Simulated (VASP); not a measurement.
All values below come from optB86b-vdW, VASP's PBE PAW potentials (set 64) (plane waves; VASP).

The input files of a VASP run:

INCAR:
```
AGGAC = 0.0
ALGO = Normal
EDIFF = 1E-7
ENCUT = 520
GGA = MK
ISIF = 2
ISMEAR = -5
LASPH = .True.
LCHARG = .True.
LMAXMIX = 4
LORBIT = 11
LREAL = .False.
LUSE_VDW = .True.
LWAVE = .False.
NEDOS = 601
NELM = 100
PARAM1 = 0.1234
PARAM2 = 1.0
PREC = Accurate
SYSTEM = Sn
```

File POSCAR:
```
Sn
1
    0.0000000000     3.2948956935     3.2948956935
    3.2948956935     0.0000000000     3.2948956935
    3.2948956935     3.2948956935     0.0000000000
Sn
2
Direct
  0.0000000000   0.0000000000   0.0000000000
  0.2500000000   0.2500000000   0.2500000000
```

KPOINTS:
```
Automatic mesh
0
Gamma
11 11 11
0 0 0
```

POTCAR, in this order: Sn_d (PBE.64 set). Program: vasp_std.

Output of the run:

File OSZICAR:
```
       N       E                     dE             d eps       ncg     rms          rms(c)
DAV:   1     0.211575477648E+03    0.21158E+03   -0.15020E+04  2018   0.219E+03
DAV:   2     0.182208275887E+02   -0.19335E+03   -0.19135E+03  2016   0.435E+02
DAV:   3    -0.770340489956E+00   -0.18991E+02   -0.18887E+02  2278   0.146E+02
DAV:   4    -0.138764421710E+01   -0.61730E+00   -0.61587E+00  2262   0.285E+01
DAV:   5    -0.141256153466E+01   -0.24917E-01   -0.24889E-01  2736   0.532E+00    0.291E+00
DAV:   6    -0.136876248937E+01    0.43799E-01   -0.32701E-02  2318   0.247E+00    0.169E+00
DAV:   7    -0.134659233814E+01    0.22170E-01   -0.54779E-02  2110   0.254E+00    0.169E-01
DAV:   8    -0.134791271585E+01   -0.13204E-02   -0.49765E-03  2154   0.909E-01    0.609E-02
DAV:   9    -0.134822616143E+01   -0.31345E-03   -0.44649E-04  2510   0.147E-01    0.180E-02
DAV:  10    -0.134822425447E+01    0.19070E-05   -0.30973E-05  2324   0.635E-02    0.467E-03
DAV:  11    -0.134822645437E+01   -0.21999E-05   -0.67235E-06  2040   0.168E-02    0.172E-03
DAV:  12    -0.134822719660E+01   -0.74224E-06   -0.17162E-07  1800   0.351E-03    0.681E-04
DAV:  13    -0.134822713832E+01    0.58284E-07   -0.53454E-08  1536   0.229E-03
   1 F= -.13482271E+01 E0= -.13482271E+01  d E =0.000000E+00
```

### OUTCAR
```
------------------------ aborting loop because EDIFF is reached ----------------------------------------
  FORCE on cell =-STRESS in cart. coord.  units (eV):
  Direction    XX          YY          ZZ          XY          YZ          ZX
  --------------------------------------------------------------------------------------
  Total       -0.0355507     -0.0355507     -0.0355507     -0.0000000      0.0000000      0.0000000
  in kB       -0.7961661     -0.7961661     -0.7961661     -0.0000000      0.0000000      0.0000000
  external PRESSURE =      -0.7961661 kB  Pullay stress =       0.0000000 kB
  volume of cell :       71.54
      direct lattice vectors                 reciprocal lattice vectors
     0.000000000  3.294895694  3.294895694    -0.151749872  0.151749872  0.151749872
     3.294895694  0.000000000  3.294895694     0.151749872 -0.151749872  0.151749872
     3.294895694  3.294895694  0.000000000     0.151749872  0.151749872 -0.151749872
 POSITION                                       TOTAL-FORCE (eV/Angst)
 -----------------------------------------------------------------------------------
      0.00000      0.00000      0.00000        -0.000000     -0.000000     -0.000000
      1.64745      1.64745      1.64745         0.000000      0.000000      0.000000
 -----------------------------------------------------------------------------------
    total drift:                                0.000000      0.000000      0.000000
  FREE ENERGIE OF THE ION-ELECTRON SYSTEM (eV)
  ---------------------------------------------------
  free  energy   TOTEN  =        -1.3482271383 eV

  energy  without entropy=       -1.3482271383  energy(sigma->0) =       -1.34822714

 total charge

# of ion       s       p       d       tot
------------------------------------------
    1        1.169   1.170   9.964  12.303
    2        1.169   1.170   9.964  12.303
--------------------------------------------------
tot          2.337   2.339  19.929  24.605
```
(Selected blocks of OUTCAR.)

**OUTCAR**
```
 val. band max:        5.1525799559   @ k =   0.0000   0.0000   0.0000

 cond. band min:       4.9275090256   @ k =   0.4545   0.0000   0.0000


 Fermi energy:         5.0559230764

 k-point     1 :       0.0000    0.0000    0.0000
  band No.  band energies     occupation
      1     -16.5047      2.00000
      2     -16.5047      2.00000
      3     -16.5047      2.00000
      4     -16.4501      2.00000
      5     -16.4501      2.00000
      6     -16.1774      2.00000
      7     -16.1774      2.00000
      8     -16.1774      2.00000
      9     -16.1717      2.00000
     10     -16.1717      2.00000
     11      -5.2712      2.00000
     12       4.0031      2.00000
     13       5.1526      1.13241
     14       5.1526      1.13240
     15       5.1526      0.00000
     16       7.1914      0.00000
     17       7.1914      0.00000
     18       7.1914      0.00000

 k-point     2 :       0.0909    0.0000    0.0000
  band No.  band energies     occupation
      1     -16.5103      2.00000
      2     -16.5103      2.00000
      3     -16.5029      2.00000
      4     -16.4424      2.00000
      5     -16.4424      2.00000
      6     -16.1917      2.00000
      7     -16.1917      2.00000
      8     -16.1796      2.00000
      9     -16.1587      2.00000
     10     -16.1587      2.00000
     11      -5.1950      2.00000
     12       3.2068      2.00000
     13       4.9981      1.95649
     14       4.9981      1.95649
     15       5.4548      0.00000
     16       7.3910      0.00000
     17       7.3910      0.00000
     18       7.5081      0.00000

 k-point     3 :       0.1818    0.0000    0.0000
  band No.  band energies     occupation
      1     -16.5205      2.00000
      2     -16.5205      2.00000
      3     -16.4979      2.00000
      4     -16.4269      2.00000
      5     -16.4269      2.00000
      6     -16.2076      2.00000
      7     -16.2076      2.00000
      8     -16.1858      2.00000
      9     -16.1461      2.00000
...
```

For a metal the tetrahedron method with Blöchl corrections gives inexact stress and forces. Unless said otherwise, spin-orbit coupling is left out, though it shifts the bands of the heavy elements here.

The compound is Sn in the diamond structure, grey tin, stable below 13 °C. It was relaxed first.
